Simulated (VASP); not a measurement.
# Mg2BeP2 in VASP: further runs

Mg2BeP2 is run at these levels: LDA; tasks: single point.

Everything below comes from runs of VASP 6.6.1. Logs are shortened: lines on timing, memory, paths and dates and some standing lists are left out, and cuts for length are marked.

### Step 1. The cell of the first run

The structure is monoclinic, space group Cm (No. 8). The conventional cell has a = 7.913 Å, b = 3.770 Å, c = 6.750 Å, α = 90.00°, β = 110.32°, γ = 90.00°. Be (site symmetry m) has 3 P at 2.03 to 2.20 Å and 1 Mg at 2.72 Å within 2.8 Å. Mg (site symmetry m) has 4 P at 2.45 to 2.82 Å and 3 Mg at 3.10 to 3.17 Å and 1 Be at 3.15 Å within 3.2 Å. Within 3.4 Å of Mg (site symmetry m) lie 4 P at 2.47 to 2.59 Å and 3 Be at 2.72 to 3.33 Å and 3 Mg at 3.10 to 3.17 Å. Within 2.9 Å of P (site symmetry m) lie 2 Be at 2.20 Å and 4 Mg at 2.52 to 2.82 Å. Within 2.7 Å of P (site symmetry m) lie 1 Be at 2.03 Å and 4 Mg at 2.45 to 2.51 Å.

### Step 2. Single point, LDA

Input file INCAR:

```
SYSTEM = Mg2BeP2
PREC = Accurate ; ENCUT = 520
EDIFF = 1E-7 ; ISMEAR = 0
SIGMA = 0.01 ; LREAL = .False.
LASPH = .True. ; NELM = 80
ALGO = Normal ; ISIF = 2
LWAVE = .False. ; LCHARG = .False.
GGA = CA ; NBANDS = 16
```

Input file KPOINTS:

```
regular mesh
0
Gamma
  9 9 6
  0 0 0
```

Input file POSCAR:

```
Mg2BeP2
1.0
    4.3174815502      0.3162114382      0.6841222361
   -1.8848872741      3.2647272234      0.0000000000
    1.0516728001      0.6071823285      6.6395320369
Be Mg P
1 2 2
Direct
   -0.3959838066     -0.1979919033      0.4533291669
    0.8728152753      0.4364076377      0.8395961165
    0.2854781965      0.6427390982      0.1554936750
    0.6072218201      0.3036109100      0.2857542506
    0.5396909097      0.7698454548      0.7658267909
```

Potentials or basis: VASP PAW LDA potentials, release 64 (Be, Mg, P).

The run is started by

```console
> cat potpaw_LDA.64/Be/POTCAR potpaw_LDA.64/Mg/POTCAR potpaw_LDA.64/P/POTCAR > POTCAR
> mpirun -np 1 vasp_std > vasp.out
```

OUTCAR:

```text
SYSTEM = Mg2BeP2
   PREC = Accurate
   ENCUT = 520
   EDIFF = 1E-7
   ISMEAR = 0
   LREAL = .False.
   LASPH = .True.
   NELM = 80
   ISIF = 2
   GGA = CA

 ion  position               nearest neighbor table
   1  0.604  0.802  0.453-   5 2.03   4 2.20   4 2.20   3 2.72
   2  0.873  0.436  0.840-   5 2.45   5 2.45   5 2.51   4 2.82   3 3.10   3 3.17   3 3.17
   3  0.285  0.643  0.155-   5 2.47   4 2.52   4 2.59   4 2.59   1 2.72   2 3.10   2 3.17   2 3.17

   4  0.607  0.304  0.286-   1 2.20   1 2.20   3 2.52   3 2.59   3 2.59   2 2.82
   5  0.540  0.770  0.766-   1 2.03   2 2.45   2 2.45   3 2.47   2 2.51

  LATTYP: Found a base centered monoclinic cell.
 ALAT       =     7.9134945187
 B/A-ratio  =     0.4763736602
 C/A-ratio  =     0.8529319071
 COS(beta)  =    -0.3472840677

  Lattice vectors:

 A1 = (  -4.3174815502,  -0.3162114382,  -0.6841222361)
 A2 = (  -2.4325942761,  -3.5809386616,  -0.6841222361)
 A3 = (   1.0516728001,   0.6071823285,   6.6395320369)

Analysis of symmetry for initial positions (statically):
=====================================================================
 Subroutine PRICEL returns:
 Original cell was already a primitive cell.

 Routine SETGRP: Setting up the symmetry group for a
 base centered monoclinic supercell.

 Subroutine GETGRP returns: Found  2 space group operations
 (whereof  2 operations were pure point group operations)
 out of a pool of  4 trial point group operations.

The static configuration has the point symmetry C_1h.

Analysis of symmetry for dynamics (positions and initial velocities):
=====================================================================
 Subroutine PRICEL returns:
 Original cell was already a primitive cell.

 Routine SETGRP: Setting up the symmetry group for a
 base centered monoclinic supercell.

 Subroutine GETGRP returns: Found  2 space group operations
 (whereof  2 operations were pure point group operations)
 out of a pool of  4 trial point group operations.

The dynamic configuration has the point symmetry C_1h.

 Subroutine INISYM returns: Found  2 space group operations
 (whereof  2 operations are pure point group operations),
 and found     1 'primitive' translations

----------------------------------------------------------------------------------------

                                     Primitive cell

  volume of cell :      94.4123

  direct lattice vectors                    reciprocal lattice vectors
     4.317481550  0.316211438  0.684122236     0.229591420  0.132554396 -0.048488318
    -1.884887274  3.264727223  0.000000000    -0.017837808  0.296005662 -0.024244159
     1.051672800  0.607182328  6.639532037    -0.023656576 -0.013658103  0.155609150
[... 99 lines left out ...]
   TEBEG  =    0.0;   TEEND  =   0.0 temperature during run
   PSTRESS=    0.0 pullay stress
   NELECT =      16.0000    total number of electrons
   NUPDOWN=      -1.0000    fix difference up-down
   EMIN   =  10.00;   EMAX   =-10.00  energy-range for DOS
   EFERMI =   0.00;   METHOD = LEGACY
   ISMEAR =     0;   SIGMA  =   0.01  broadening in eV -4-tet -1-fermi 0-gaus
   EFERMI_NEDOS =   21; number of points for ismear=-14 and -15
   IALGO  =     38    algorithm
   IMIX   =      4    mixing-type and parameters
     AMIX     =   0.40;   BMIX     =  1.00
     AMIX_MAG =   1.60;   BMIX_MAG =  1.00
  volume/ion in A,a.u.               =      18.88       127.43
  Fermi-wavevector in a.u.,A,eV,Ry     =   0.905952  1.712001 11.166972  0.820749
  Thomas-Fermi vector in A             =   2.029582
   LORBIT       =      0    0 simple, 1 ext, 2 COOP (PROOUT), +10 PAW based schemes
   GGA     = CA    functional components
   LHFCALC =     F    Hartree Fock is set to
   AEXX    =    0.0000 exact exchange contribution
   IVDW    =     0    specifies the selected vdW correction
   LEPSILON=     F    determine dielectric tensor
   LRPA    =     F    only Hartree local field effects (RPA)
 non-spin polarized calculation
 Gauss-broadening in eV      SIGMA  =   0.01
  energy-cutoff  :      520.00
  volume of cell :       94.41
 maximum number of plane-waves:      2566
 NGX is ok and might be reduce to    36
   NGX = 17   NGY = 13   NGZ = 25

 number of electron      16.0000001 magnetization

 Free energy of the ion-electron system (eV)
  ---------------------------------------------------
  ext. energy  EPLUGINS =         0.00000000
  ---------------------------------------------------
  free energy    TOTEN  =       -21.90491189 eV

  energy without entropy =      -21.90487139  energy(sigma->0) =      -21.90489164

 E-fermi :   3.9050     XC(G=0):  -9.1583

 val. band max:        3.8755302331   @ k =   0.1111   0.0000   0.0000
 cond. band min:       3.9095477515   @ k =   0.0000   0.0000   0.0000
 fundamental gap:      0.0340175184
 Fermi energy:         3.9050406918

 k-point     1 :       0.0000    0.0000    0.0000
  band No.  band energies     occupation
      1      -7.7367      2.00000
      2      -6.1837      2.00000
      3      -1.6451      2.00000
      4       1.5850      2.00000
      5       1.6124      2.00000
      6       2.1323      2.00000
[... 433 lines left out ...]
      3      -1.6833      2.00000
      4      -0.1677      2.00000
      5       0.3328      2.00000
      6       0.8131      2.00000
[... 8 lines left out ...]
     15       9.6091      0.00000
     16       9.8738      0.00000

 [... further k-points ...]

------------------------ aborting loop because EDIFF is reached ----------------------------------------

  FORCE on cell =-STRESS in cart. coord.  units (eV):
  Direction    XX          YY          ZZ          XY          YZ          ZX
  --------------------------------------------------------------------------------------
  -------------------------------------------------------------------------------------
  Total       -0.1437984     -0.1319683     -0.1400349     -0.0102451      0.0071387      0.0123648
  in kB       -2.4402590     -2.2395022     -2.3763923     -0.1738597      0.1211442      0.2098306
  external PRESSURE =      -2.3520512 kB  Pullay stress =       0.0000000 kB

 VOLUME and BASIS-vectors are now :
 -----------------------------------------------------------------------------
  energy-cutoff  :      520.00
  volume of cell :       94.41
      direct lattice vectors                 reciprocal lattice vectors
     4.317481550  0.316211438  0.684122236     0.229591420  0.132554396 -0.048488318
    -1.884887274  3.264727223  0.000000000    -0.017837808  0.296005662 -0.024244159
     1.051672800  0.607182328  6.639532037    -0.023656576 -0.013658103  0.155609150

 POSITION                                       TOTAL-FORCE (eV/Angst)
 -----------------------------------------------------------------------------------
      1.57289      3.08459      3.42311        -0.001883     -0.001087     -0.008899
      3.82877      2.21053      6.17164         0.007451      0.004302      0.014855
      0.18458      2.28305      1.22771         0.004019      0.002321      0.002047
      2.34992      1.35672      2.31269        -0.001798     -0.001038     -0.016029
      1.68443      3.14899      5.45395        -0.007789     -0.004497      0.008027
 -----------------------------------------------------------------------------------
    total drift:                                0.000070      0.000044     -0.000089

  FREE ENERGIE OF THE ION-ELECTRON SYSTEM (eV)
  ---------------------------------------------------
  free  energy   TOTEN  =       -21.9049118852 eV

  energy  without entropy=      -21.9048713868  energy(sigma->0) =      -21.90489164
```

Wall time 1.7 min (1 thread of Intel Xeon 6975P-C (Granite Rapids), shared host); peak memory 0.33 GiB.

What came out:

| Quantity | Value |
| --- | --- |
| Free energy | -21.9049 eV |
| Pressure | -0.2 GPa |
| Largest force | 0.017 eV/Å |
| Band gap on the k mesh | zero (filled and empty bands touch) |

Forces on the atoms (eV/Å):
```
Be  -0.002 -0.001 -0.009
Mg   0.007  0.004  0.015
Mg   0.004  0.002  0.002
P   -0.002 -0.001 -0.016
P   -0.008 -0.004  0.008
```

Caveat: semilocal functionals underestimate gaps, and a narrow one can read as zero.

(Continued in part 2 of 2.)

The gap in the log of VASP goes by the Fermi energy; the results here count the filled bands.